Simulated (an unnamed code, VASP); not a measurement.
# Cross-check of Si3H4C3 between VASP and the unnamed code

Wanted: the spread between two codes on one cell, functional and k mesh. The cell is taken from a series of runs on this material, whose earlier steps may have relaxed, scaled, displaced or heated it; both programs get it as it stands.

Program: the unnamed code. Level of theory: plane waves, with VASP 6.6.1 beside it; LDA. Results are calculated unless marked as measured.

### Step 1. The structure

The cell holds 10 atoms: 3 Si, 3 C and 4 H. Cell: a = 3.083 Å, b = 4.360 Å, c = 34.200 Å, α = 90.0°, β = 90.0°, γ = 90.0°. It derives from SiC. Vacuum lies along c.

As a file:

```cif
data_structure
_symmetry_space_group_name_H-M 'P 1'
_symmetry_Int_Tables_number 1
_cell_length_a 3.0830
_cell_length_b 4.3600
_cell_length_c 34.2000
_cell_angle_alpha 90.000
_cell_angle_beta 90.000
_cell_angle_gamma 90.000
_cell_volume 459.71
loop_
_atom_site_label
_atom_site_type_symbol
_atom_site_fract_x
_atom_site_fract_y
_atom_site_fract_z
_atom_site_occupancy
Si1 Si 0.00000 0.00437 0.45585 1
Si2 Si 0.50000 0.50371 0.50000 1
Si3 Si 0.00000 0.00437 0.54415 1
C4 C 0.00000 0.75000 0.50000 1
C5 C 0.50000 0.24457 0.45635 1
C6 C 0.50000 0.24457 0.54365 1
H7 H 0.00000 0.80801 0.41957 1
H8 H 0.50000 0.38821 0.42963 1
H9 H 0.00000 0.80801 0.58043 1
H10 H 0.50000 0.38821 0.57037 1
```

### Step 2. VASP: single point, LDA, pair 1

A single point takes one fixed geometry, so differences don't come from the geometry; what else differs is listed under the comparison.

Lines of VASP's logs that name or quote its potential files are left out.

INCAR reads:

```
SYSTEM = Si3H4C3
PREC = Accurate
ENCUT = 520
EDIFF = 1E-06
NELM = 120
ISMEAR = -1
SIGMA = 0.02
LREAL = .FALSE.
ALGO = Normal
GGA = PW92
NBANDS = 24
LORBIT = 11
LWAVE = .FALSE.
LCHARG = .FALSE.
ISIF = 2
LDIPOL = .TRUE.
IDIPOL = 3
DIPOL = 0.5 0.5 0.5
LVHAR = .TRUE.
LASPH = .TRUE.
GGA_COMPAT = .FALSE.
EFERMI = MIDGAP
NELMDL = -8
KPAR = 4
```

POSCAR reads:

```
Si3H4C3
1.0
    3.0829855660      0.0000000000      0.0000000000
    0.0000000000      4.3600000000      0.0000000000
    0.0000000000      0.0000000000     34.2000000000
Si C H
3 3 4
Direct
    0.0000000000      0.0043723488      0.4558500579
    0.5000000000      0.5037121265      0.5000000000
    0.0000000000      0.0043723488      0.5441499421
    0.0000000000      0.7500028211      0.5000000000
    0.5000000000      0.2445739916      0.4563536953
    0.5000000000      0.2445739916      0.5436463047
    0.0000000000      0.8080136711      0.4195746327
    0.5000000000      0.3882145997      0.4296265079
    0.0000000000      0.8080136711      0.5804253673
    0.5000000000      0.3882145997      0.5703734921
```

KPOINTS reads:

```
Automatic mesh
0
Gamma
6 4 1
0 0 0
```

PAW data sets: Si, C and H (LDA family, release 64).

Launch:

```bash
mpirun -np 4 vasp_std
```

Numbers of over 12 decimals in the logs are rounded to 6 here.

The program printed:

```text
[banner, memory and clock lines left out]
running    4 mpi-ranks, on    1 nodes
 distrk:  each k-point on    1 cores,    4 groups
 distr:  one band on    1 cores,    1 groups

 POSCAR found type information on POSCAR SiC H
 POSCAR found :  3 types and      10 ions
|                                                                             |
|               ----> ADVICE to this user running VASP <----                  |
|                                                                             |
|     You enforced a specific xc type in the INCAR file but a different       |
|     [... a line on the potential file left out ...]
|     I HOPE YOU KNOW WHAT YOU ARE DOING!                                     |
|                                                                             |

 LDA part: xc-table for (Slater(with rela. corr.)+PW92), standard interpolation
 POSCAR, INCAR and KPOINTS ok, starting setup
 FFT: planning ... GRIDC
 FFT: planning ... GRID_SOFT
 FFT: planning ... GRID
 WAVECAR not read
 entering main loop
       N       E                     dE             d eps       ncg     rms          rms(c)
DAV:   1     0.204086227515E+03    0.20409E+03   -0.90298E+03   576   0.817E+02
DAV:   2    -0.339584341753E+02   -0.23804E+03   -0.22190E+03   864   0.180E+02
DAV:   3    -0.696998485744E+02   -0.35741E+02   -0.35405E+02   752   0.769E+01
DAV:   4    -0.717215393929E+02   -0.20217E+01   -0.20127E+01   768   0.228E+01
DAV:   5    -0.718017858333E+02   -0.80246E-01   -0.80199E-01   880   0.430E+00
DAV:   6    -0.718044588983E+02   -0.26731E-02   -0.26730E-02   904   0.730E-01
DAV:   7    -0.718045136109E+02   -0.54713E-04   -0.54712E-04   952   0.766E-02
DAV:   8    -0.718045148485E+02   -0.12376E-05   -0.12377E-05   808   0.972E-03    0.170E+01
DAV:   9    -0.643188790537E+02    0.74856E+01   -0.18446E+01   728   0.201E+01    0.810E+00
DAV:  10    -0.638631860129E+02    0.45569E+00   -0.37934E+00   808   0.868E+00    0.341E+00
DAV:  11    -0.636895044619E+02    0.17368E+00   -0.33475E-01   816   0.270E+00    0.122E+00
DAV:  12    -0.636331611352E+02    0.56343E-01   -0.78490E-02   792   0.138E+00    0.260E-01
DAV:  13    -0.636285373228E+02    0.46238E-02   -0.12254E-02   872   0.515E-01    0.204E-01
DAV:  14    -0.636238990647E+02    0.46383E-02   -0.45144E-03   784   0.312E-01    0.727E-02
[...]
DAV:  20    -0.636279543330E+02   -0.18956E-03   -0.74287E-06   776   0.126E-02    0.680E-03
DAV:  21    -0.636281738159E+02   -0.21948E-03   -0.10966E-05   672   0.105E-02    0.239E-03
DAV:  22    -0.636282590847E+02   -0.85269E-04   -0.32092E-06   720   0.591E-03    0.115E-03
DAV:  23    -0.636282953966E+02   -0.36312E-04   -0.89920E-07   696   0.322E-03    0.968E-04
DAV:  24    -0.636283086511E+02   -0.13255E-04   -0.25602E-07   664   0.168E-03    0.290E-04
DAV:  25    -0.636283171216E+02   -0.84705E-05   -0.24619E-07   640   0.129E-03    0.190E-04
DAV:  26    -0.636283185546E+02   -0.14330E-05   -0.20661E-08   632   0.459E-04    0.100E-04
DAV:  27    -0.636283190773E+02   -0.52266E-06   -0.38341E-09   592   0.226E-04
   1 F= -.63628319E+02 E0= -.63628319E+02  d E =0.000000E+00
```

OUTCAR, selected parts (step 2):

```text
ion  position               nearest neighbor table
   1  0.000  0.004  0.456-   7 1.51   5 1.86   5 1.86   4 1.87   3 3.02   2 3.07   2 3.07   2 3.07
                             2 3.07
   2  0.500  0.504  0.500-   5 1.87   6 1.87   4 1.88   4 1.88   1 3.07   1 3.07   3 3.07   3 3.07
                             3 3.07   3 3.07   1 3.07   1 3.07
   3  0.000  0.004  0.544-   9 1.51   6 1.86   6 1.86   4 1.87   1 3.02   2 3.07   2 3.07   2 3.07
                             2 3.07
   4  0.000  0.750  0.500-   1 1.87   3 1.87   2 1.88   2 1.88
   5  0.500  0.245  0.456-   8 1.11   1 1.86   1 1.86   2 1.87
   6  0.500  0.245  0.544-  10 1.11   3 1.86   3 1.86   2 1.87
   7  0.000  0.808  0.420-   1 1.51
   8  0.500  0.388  0.430-   5 1.11
   9  0.000  0.808  0.580-   3 1.51
  10  0.500  0.388  0.570-   6 1.11

  LATTYP: Found a simple orthorhombic cell.
 ALAT       =     3.0829855660
 B/A-ratio  =     1.4142135624
 C/A-ratio  =    11.0931430809

 Subroutine GETGRP returns: Found  4 space group operations
 (whereof  4 operations were pure point group operations)

The static configuration has the point symmetry C_2v.

 Found     12 irreducible k-points:

   k-points           NKPTS =     12   k-points in BZ     NKDIM =     12   number of bands    NBANDS=     24

   dimension x,y,z NGX =    24 NGY =   32 NGZ =  256
   dimension x,y,z NGXF=    48 NGYF=   64 NGZF=  512

   ENCUT  =  520.0 eV  38.22 Ry    6.18 a.u.   5.73  8.11 63.59*2*pi/ulx,y,z

   NELECT =      28.0000    total number of electrons

 k-points in reciprocal lattice and weights: Automatic mesh
   0.00000000  0.00000000  0.00000000       0.042
   0.16666667  0.00000000  0.00000000       0.083
   0.33333333  0.00000000  0.00000000       0.083
   0.50000000  0.00000000  0.00000000       0.042
   0.00000000  0.25000000  0.00000000       0.083
   0.16666667  0.25000000  0.00000000       0.167
   0.33333333  0.25000000  0.00000000       0.167
   0.50000000  0.25000000  0.00000000       0.083
   0.00000000  0.50000000  0.00000000       0.042
   0.16666667  0.50000000  0.00000000       0.083
   0.33333333  0.50000000  0.00000000       0.083
   0.50000000  0.50000000  0.00000000       0.042

 dipolmoment           0.000000      0.000000      0.000000 electrons x Angstroem

 average (electrostatic) potential at core
       1 -93.0856       2 -93.1666       3 -93.0856       4 -60.3733       5 -60.4244
       6 -60.4244       7 -38.2965       8 -39.9586       9 -38.2965      10 -39.9586

 E-fermi :  -2.2202

 k-point     1 :       0.0000    0.0000    0.0000
  band No.  band energies     occupation
    ...
     10      -5.9790      2.00000
     11      -4.5429      2.00000
     12      -4.5232      2.00000
     13      -4.2544      2.00000
     14      -3.5309      2.00000
     15      -0.7189      0.00000
     16       0.7754      0.00000
     17       1.1538      0.00000
     18       1.9341      0.00000
     19       1.9356      0.00000
    ...

 k-point     2 :       0.1667    0.0000    0.0000
  band No.  band energies     occupation
    ...
     10      -7.0314      2.00000
     11      -5.7175      2.00000
     12      -4.8714      2.00000
     13      -4.6153      2.00000
     14      -4.2938      2.00000
     15       0.1573      0.00000
     16       1.5373      0.00000
     17       1.5432      0.00000
     18       1.9809      0.00000
     19       2.0979      0.00000
    ...

 k-point     3 :       0.3333    0.0000    0.0000
  band No.  band energies     occupation
    ...
     10      -6.6529      2.00000
     11      -6.3546      2.00000
     12      -6.1692      2.00000
     13      -5.6402      2.00000
     14      -4.6519      2.00000
     15       0.0269      0.00000
     16       0.3448      0.00000
     17       1.6249      0.00000
     18       2.3185      0.00000
     19       2.3853      0.00000
    ...

  Total       -0.3006904      0.1273525      0.0142469      0.0000000      0.0000000      0.0000000
  in kB       -1.0479634      0.4438475      0.0496531      0.0000000      0.0000000      0.0000000
  external PRESSURE =      -0.1848209 kB  Pullay stress =       0.0000000 kB

  energy-cutoff  :      520.00
  volume of cell :      459.71
      direct lattice vectors                 reciprocal lattice vectors
     3.082985566  0.000000000  0.000000000     0.324360909  0.000000000  0.000000000
     0.000000000  4.360000000  0.000000000     0.000000000  0.229357798  0.000000000
     0.000000000  0.000000000 34.200000000     0.000000000  0.000000000  0.029239766

 POSITION                                       TOTAL-FORCE (eV/Angst)
 -----------------------------------------------------------------------------------
      0.00000      0.01906     15.59007         0.000000     -0.002154     -0.007268
      1.54149      2.19618     17.10000        -0.000000     -0.007208      0.000000
      0.00000      0.01906     18.60993         0.000000     -0.002154      0.007268
      0.00000      3.27001     17.10000        -0.000000     -0.016419      0.000000
      1.54149      1.06634     15.60730        -0.000000     -0.008351      0.016764
      1.54149      1.06634     18.59270        -0.000000     -0.008351     -0.016764
      0.00000      3.52294     14.34945        -0.000000      0.005204      0.006347
      1.54149      1.69262     14.69323         0.000000      0.017114     -0.032912
      0.00000      3.52294     19.85055        -0.000000      0.005204     -0.006347
      1.54149      1.69262     19.50677         0.000000      0.017114      0.032912
 -----------------------------------------------------------------------------------
    total drift:                                0.000000      0.000146      0.000001

  FREE ENERGIE OF THE ION-ELECTRON SYSTEM (eV)
  ---------------------------------------------------
  free  energy   TOTEN  =       -63.6283190773 eV

  energy  without entropy=      -63.6283190773  energy(sigma->0) =      -63.62831908

 vacuum level on the upper side and lower side of the slab         1.939         1.939

 total charge
# of ion       s       p       d       tot
------------------------------------------
    1        0.723   1.015   0.000   1.738
    2        0.716   1.001   0.000   1.717
    3        0.723   1.015   0.000   1.738
    4        0.828   1.726   0.000   2.554
    5        0.831   1.758   0.000   2.588
    6        0.831   1.758   0.000   2.588
    7        0.561   0.013   0.000   0.573
    8        0.595   0.048   0.000   0.643
    9        0.561   0.013   0.000   0.573
   10        0.595   0.048   0.000   0.643
--------------------------------------------------
tot          6.963   8.393   0.000  15.356

[... 3 further parts left out ...]
```

### Step 3. The unnamed code: single point, LDA, pair 1

The unnamed code runs on its PAW soft_1 files.

The same cell, functional (in two slightly different forms), mesh and smearing now go to the unnamed code, which takes its cutoff from its data sets.

input.yaml reads:

```yaml
crystal:
  lattice:
    - [3.082985566, 0.0, 0.0]
    - [0.0, 4.36, 0.0]
    - [0.0, 0.0, 34.2]
  atoms:
    - { symbol: Si, position: [1.0, 0.0043723488, 0.4558500579] }
    - { symbol: C, position: [1.0, 0.7500028211, 0.5] }
    - { symbol: Si, position: [0.5, 0.5037121265, 0.5] }
    - { symbol: C, position: [0.5, 0.2445739916, 0.4563536953] }
    - { symbol: Si, position: [0.0, 0.0043723488, 0.5441499421] }
    - { symbol: C, position: [0.5, 0.2445739916, 0.5436463047] }
    - { symbol: H, position: [1.0, 0.8080136711, 0.4195746327] }
    - { symbol: H, position: [0.5, 0.3882145997, 0.4296265079] }
    - { symbol: H, position: [1.0, 0.8080136711, 0.5804253673] }
    - { symbol: H, position: [0.5, 0.3882145997, 0.5703734921] }
  periodic: [true, true, false]
kpoints:
  mp_grid: { grid: [6, 4, 1] }
  band_path:
    path: [[0, 0, 0], [0.5, 0, 0], [0.5, 0.5, 0], [0, 0.5, 0], [0, 0, 0]]
    npoints: 10
hamiltonian:
  xc: lda
  pseudopotentials: { kind: paw, paw: { folder: soft_1 }, xc_functional: pbe }
scf:
  occupations: { method: fermi_dirac, width: 0.02 }
  n_extra_bands: 7
output:
  eigenvalues: true
  write_density: true
  write_potential: true
  elf: true
  volumetric_format: npy
```

Launch:

```bash
dft run input.yaml --threads 3 --pin off --max-ram 92160MiB --backend cuda --events-out ev --progress --plain --runs-dir out --devices 1 --max-vram 13GiB
```

The program printed:

```text
scf.n_extra_bands = 7 over 14 filled bands (N_el = 28.0): the run solves 21 bands
GPUs: using 1 of 1 available (devices: 1).
Engine: dft, x86_64-unknown-linux-gnu
Pseudopotentials: kind: paw
Pseudopotential: Si, paw, valence charge 4, recommended cutoff 420 eV (normal), soft_1/Si.paw
Pseudopotential: C, paw, valence charge 4, recommended cutoff 420 eV (normal), soft_1/C.paw
Pseudopotential: H, paw, valence charge 1, recommended cutoff 420 eV (normal), soft_1/H.paw
Functional definition: SPW92
  exchange = slater_x
  correlation = pw_c
device memory: the entry about to start is reckoned to put 2.5 GiB on a device that reports 50.9 GiB free (of which the cap on the GPU budget leaves the run 13.0 GiB)
GPU FFT provider: cuFFT
GPU libraries: cuBLAS 13.8.2, cuFFT 12.4.0, cuSOLVER 12.3.4
Crystal: 10 atoms, lattice volume = 459.710 Å³
Basis set: ecut = 420 eV, 8967 PW (Γ)
Bands: 21, of which v1, the nominal top of the filled ones, is band 14 counted from 1 (13 counted from 0)
Symmetry: 4 space group operations
Space group: Pmm2 (ITA 25), of the structure as read, at distance tolerance 7.7e-5 Å
k-points: 12 of 24 (time reversal used)
Non-local potential: Si, projectors of the file, l = 0: 2, l = 1: 2, l = 2: 1
Non-local potential: C, projectors of the file, l = 0: 2, l = 1: 2, l = 2: 1
Non-local potential: H, projectors of the file, l = 0: 2, l = 1: 1
PAW form: soft (Blöchl's): semilocal exchange-correlation on the pseudo side does not see the compensation charge
PAW frozen core: Si, regenerated for the run's functional, and the local potential with it (the file was generated under x = pbe(κ = 0.804, μ = 0.219515), c = pbe(β = 0.066725))
PAW frozen core: C, regenerated for the run's functional, and the local potential with it (the file was generated under x = pbe(κ = 0.804, μ = 0.219515), c = pbe(β = 0.066725))
PAW one-centre angular grid: Si, 110 points (default); XC on 64 Gauss nodes
PAW one-centre angular grid: C, 110 points (default); XC on 64 Gauss nodes
PAW one-centre angular grid: H, 110 points (default); XC on 64 Gauss nodes
Initial density: superposition of atomic densities (neutral atoms: chi_scale 0, normalization atom)
Initial wavefunctions: pseudopotential atomic-orbital guess
GPU buffer pool allocated for 172800 grid points (all kernels)
GPU transforms: local potential and band sums: pruned to the plane-wave sphere, on 24×30×240
Functional: x = slater, c = lda
SCF iter   1: F=—  HF=-2626.266568 eV  |F-HF|=—  |Δ(HF+E_count)|=         —  Δρ=6.21e-2  dr2=2.27e1  ethr=3.10e-3  ⟨swp⟩=14.6  Hψ=2646  notcnv=0
preconditioner: auto → Resta (q_TF=auto, 1.711 Å⁻¹)  ε∞=1.5  [insulator: Δε(μ)=4.659 eV  Ē_g=12.821 eV  σ=0.020 eV  W_gap=1.00  n_scr=40 (ndim 8)  ℏωp=9.2 eV  f_vac=0.743  D(μ)=0.00/eV (n_scr^D=0)  ε∞_Penn≈1.5  vacuum switching on, ρ_ref=1.2e-2 e/Å³]
SCF iter   2: F=—  HF=-2619.323388 eV  |F-HF|=—  |Δ(HF+E_count)|=    6.94e0  Δρ=2.24e-2  dr2=1.59e0  ethr=3.10e-3  ⟨swp⟩=6.4  Hψ=996  notcnv=0  defer=24
SCF iter   3: F=—  HF=-2618.893334 eV  |F-HF|=—  |Δ(HF+E_count)|=   4.30e-1  Δρ=8.85e-3  dr2=2.75e-1  ethr=3.10e-3  ⟨swp⟩=3.8  Hψ=628  notcnv=0  defer=24
SCF iter   4: F=—  HF=-2618.831724 eV  |F-HF|=—  |Δ(HF+E_count)|=   6.16e-2  Δρ=3.41e-3  dr2=8.48e-2  ethr=9.81e-4  ⟨swp⟩=5.5  Hψ=924  notcnv=0  defer=24
SCF iter   5: F=—  HF=-2618.809852 eV  |F-HF|=—  |Δ(HF+E_count)|=   2.19e-2  Δρ=5.96e-4  dr2=2.90e-3  ethr=3.03e-4  ⟨swp⟩=3.5  Hψ=476  notcnv=0  defer=24
SCF iter   6: F=—  HF=-2618.809607 eV  |F-HF|=—  |Δ(HF+E_count)|=   2.46e-4  Δρ=2.24e-4  dr2=2.24e-4  ethr=1.03e-5  ⟨swp⟩=3.9  Hψ=727  notcnv=0  defer=24
SCF iter   7: F=—  HF=-2618.809575 eV  |F-HF|=—  |Δ(HF+E_count)|=   3.16e-5  Δρ=5.65e-5  dr2=3.12e-5  ethr=8.01e-7  ⟨swp⟩=2.9  Hψ=502  notcnv=0  defer=24
SCF iter   8: F=—  HF=-2618.809571 eV  |F-HF|=—  |Δ(HF+E_count)|=   3.86e-6  Δρ=1.42e-5  dr2=1.31e-6  ethr=1.12e-7  ⟨swp⟩=2.8  Hψ=442  notcnv=0  defer=24
SCF iter   9: F=—  HF=-2618.809571 eV  |F-HF|=—  |Δ(HF+E_count)|=   2.56e-7  Δρ=5.22e-6  dr2=3.00e-7  ethr=4.68e-9  ⟨swp⟩=2.3  Hψ=436  notcnv=0  defer=24
SCF iter  10: F=-2618.809571 eV  HF=-2618.809571 eV  |F-HF|=6.34e-10  |Δ(HF+E_count)|=   6.48e-8  Δρ=5.40e-7  dr2=1.50e-9  ethr=3.57e-10  ⟨swp⟩=20.6  Hψ=2140  notcnv=0
SCF 1 converged in 10 iterations: F = -2618.809571 eV  dr2 = 1.50e-9
  greatest PAW one-centre occupation: 0.644 electrons in one spin orbital (limit 2), on the C atom at site 5 (counted from 0), in its partial waves of l = 0
device memory: the entry about to start is reckoned to put 3.2 GiB on a device that reports 52.8 GiB free (of which the cap on the GPU budget leaves the run 13.0 GiB)
NSCF: frozen V_eff on 41 k-points
WARN: The output density's exchange-correlation potential varies sharply where the density is thin. Do not read a vacuum level from v_tot or v_xc, or from such a field of the output density. On a cell that repeats whose density bears no net charge and no dipole along the vacuum's axis use v_es (v_loc + v_h of the components); under efield.dipole_correction with no amplitude use v_es + v_field, which holds any externa [...]
SCF converged after 10 iterations
Free energy (F): -2618.809571 eV
Harris-Foulkes:  -2618.809571 eV  (|F-HF|=6.34e-10)
Internal energy: -2618.809571 eV  (E = F + TS)
E sigma→0 (E₀):  -2618.809571 eV
Fermi energy:    -4.156046 eV
--- Per-component energies (eV) ---
  E_band       = -307.272674
  E_kinetic    = 452.036354
  E_local      = -36026.514517  (includes V_loc(G=0)·N_el)
  E_nonlocal   = 145.309757
  E_hartree    = 17763.252291
  E_xc         = -347.668288
  E_vxc        = -369.169799  (∫ρ·V_xc dr)
  E_paw        = -1735.415930  (= ΣΔE_a)
  E_vpaw       = -35.434359  (= ΣTr[D̂ρ^β])
  E_aug_tail   = -0.003816  (compensation charges beyond the density's cutoff)
  E_ewald      = 17129.753088
  E_core_change = 0.441490  (= ΣΔE_core)
  E_smearing   = -0.000000  (= −TS)
  E_closure    = 0.000000  (closes the sum)
  Σ components = -2618.809571   (vs F -2618.809571, Δ=0.00e0)
--- Band table (eV; the first three rows and the last of 12) ---
  k-point 0: bands = [... 10 lower, -6.4824, -6.4659, -6.1934, -5.4700, -2.6522, -1.1631 (-1.1631°), -0.7877 (-0.7878°), -0.0015 (-0.0039°?), ... 3 higher]
  k-point 1: bands = [... 10 lower, -6.6155, -6.4190, -6.1630, -5.9294, -2.0854, -0.7885 (-0.7885°), -0.4455 (-0.4455°), 0.1506 (0.1505°), ... 3 higher]
  k-point 2: bands = [... 10 lower, -6.9243, -6.7940, -6.3707, -6.2499, -0.9511, -0.4151, -0.2890, 0.1839 (0.1839°), ... 3 higher]
  k-point 11: bands = [... 10 lower, -7.8848, -7.5180, -7.2597, -7.0504, -0.5171, 0.0970, 0.3635, 0.3907, ... 3 higher]
  ° read free of the cell's end (the report's vacuum.weakly_bound_levels)
  °? not known for the slab's own: over its row's bound_up_to_ev there, or no deeper under its free states than its continued_xc_part_ev in size
```

The job ended after 15 s (1 × NVIDIA H100 80GB HBM3 (shared by up to 6 runs) with 3 threads of AMD EPYC 7R13 (Zen 3), shared host; peak memory 0.99 GiB).

In the SCF lines HF is the Harris–Foulkes energy and dr2 the Hartree energy of the density residual, in eV; the loop may stop once dr2 is under the threshold and the program's other checks hold. Hψ counts applications of the Hamiltonian.

### Step 4. Comparison

Known differences besides the potentials themselves: the unnamed code cuts the interaction across the vacuum, VASP repeats the sheet with a dipole correction (LDIPOL); the cutoff is 420 eV in the unnamed code and 520 eV in VASP; VASP's log shows a relativistic correction to its local exchange, the unnamed code's none. Total energies have different zeros and are not compared.

Compared:

```csv
quantity,unnamed code,VASP,difference
gap on the k mesh (eV),2.628,2.621,+0.006
```

A gap on the mesh is an upper bound, since the band edges may lie between its points. Where the cell holds vacuum, a pressure given here is an average over it and none of the material.

(Continued in part 2 of 2.)

[Lines on the potential files, build, host, timing and source positions are cut from VASP's logs without a mark.]

[Logs are printed without paths, hosts, clocks, repeated set-up lines and the standing remarks that a program may print on its own settings, such as how far it seeks lower states.]

[Hosts, paths, dates, database ids (printed as entryN), source tags and the programs' standing remarks are cut or masked in the printed files.]

[VASP runs that did not converge can be left out without a line of their own.]
